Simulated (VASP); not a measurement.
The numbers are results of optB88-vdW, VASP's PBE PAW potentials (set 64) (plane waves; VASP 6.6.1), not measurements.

VASP ran on this input.

File POSCAR:
```
MgSe
1
    0.0000000000     2.7448759719     2.7448759719
    2.7448759719     0.0000000000     2.7448759719
    2.7448759719     2.7448759719     0.0000000000
Mg Se
1 1
Direct
  0.0000000000   0.0000000000   0.0000000000
  0.5000000000   0.5000000000   0.5000000000
```

**INCAR**
```
SYSTEM = MgSe
PREC = Accurate
ENCUT = 520
EDIFF = 1E-7
NELM = 100
ALGO = Normal
LREAL = .FALSE.
LASPH = .TRUE.
ISMEAR = 0
SIGMA = 0.05
GGA = BO
PARAM1 = 0.1833333333
PARAM2 = 0.22
LUSE_VDW = .TRUE.
AGGAC = 0.0
LMAXMIX = 4
LWAVE = .FALSE.
LCHARG = .FALSE.
ISIF = 2
```

### KPOINTS
```
kpoints
0
G
  8 8 8
0 0 0
```

POTCAR, in this order: Mg Se (PBE.64 set). Program: vasp_std.

The resulting files:

OSZICAR:
```
       N       E                     dE             d eps       ncg     rms          rms(c)
DAV:   1     0.278244005691E+02    0.27824E+02   -0.34435E+03   464   0.794E+02
DAV:   2    -0.385217491930E+01   -0.31677E+02   -0.29994E+02   616   0.101E+02
DAV:   3    -0.486076879184E+01   -0.10086E+01   -0.10086E+01   512   0.258E+01
DAV:   4    -0.486466102927E+01   -0.38922E-02   -0.38922E-02   784   0.183E+00
DAV:   5    -0.486466241588E+01   -0.13866E-05   -0.13866E-05   536   0.286E-02    0.293E+00
DAV:   6    -0.454448089274E+01    0.32018E+00   -0.76528E-01   504   0.414E+00    0.178E+00
DAV:   7    -0.450643491446E+01    0.38046E-01   -0.27221E-01   592   0.268E+00    0.964E-01
DAV:   8    -0.450891488348E+01   -0.24800E-02   -0.12164E-02   496   0.100E+00    0.252E-01
DAV:   9    -0.450884745609E+01    0.67427E-04   -0.15904E-04   672   0.947E-02    0.150E-01
DAV:  10    -0.450888343832E+01   -0.35982E-04   -0.30342E-04   544   0.107E-01    0.352E-02
DAV:  11    -0.450887344576E+01    0.99926E-05   -0.40816E-05   536   0.329E-02    0.129E-02
DAV:  12    -0.450887356804E+01   -0.12228E-06   -0.32414E-06   560   0.113E-02    0.827E-04
DAV:  13    -0.450887355566E+01    0.12386E-07   -0.79765E-08   448   0.185E-03
   1 F= -.45088736E+01 E0= -.45088736E+01  d E =-.131040E-15
```

**OUTCAR**
```
------------------------ aborting loop because EDIFF is reached ----------------------------------------
  FORCE on cell =-STRESS in cart. coord.  units (eV):
  Direction    XX          YY          ZZ          XY          YZ          ZX
  --------------------------------------------------------------------------------------
  Total        0.0025793      0.0025793      0.0025793      0.0000000      0.0000000      0.0000000
  in kB        0.0999119      0.0999119      0.0999119      0.0000000      0.0000000      0.0000000
  external PRESSURE =       0.0999119 kB  Pullay stress =       0.0000000 kB
  volume of cell :       41.36
      direct lattice vectors                 reciprocal lattice vectors
     0.000000000  2.744875972  2.744875972    -0.182157593  0.182157593  0.182157593
     2.744875972  0.000000000  2.744875972     0.182157593 -0.182157593  0.182157593
     2.744875972  2.744875972  0.000000000     0.182157593  0.182157593 -0.182157593
 POSITION                                       TOTAL-FORCE (eV/Angst)
 -----------------------------------------------------------------------------------
      0.00000      0.00000      0.00000         0.000000     -0.000000      0.000000
      2.74488      2.74488      2.74488        -0.000000      0.000000      0.000000
 -----------------------------------------------------------------------------------
    total drift:                               -0.000000     -0.000000      0.000000
  FREE ENERGIE OF THE ION-ELECTRON SYSTEM (eV)
  ---------------------------------------------------
  free  energy   TOTEN  =        -4.5088735557 eV

  energy  without entropy=       -4.5088735557  energy(sigma->0) =       -4.50887356
```
(Selected blocks of OUTCAR.)

The compound is MgSe in the rock salt structure. It was relaxed first.
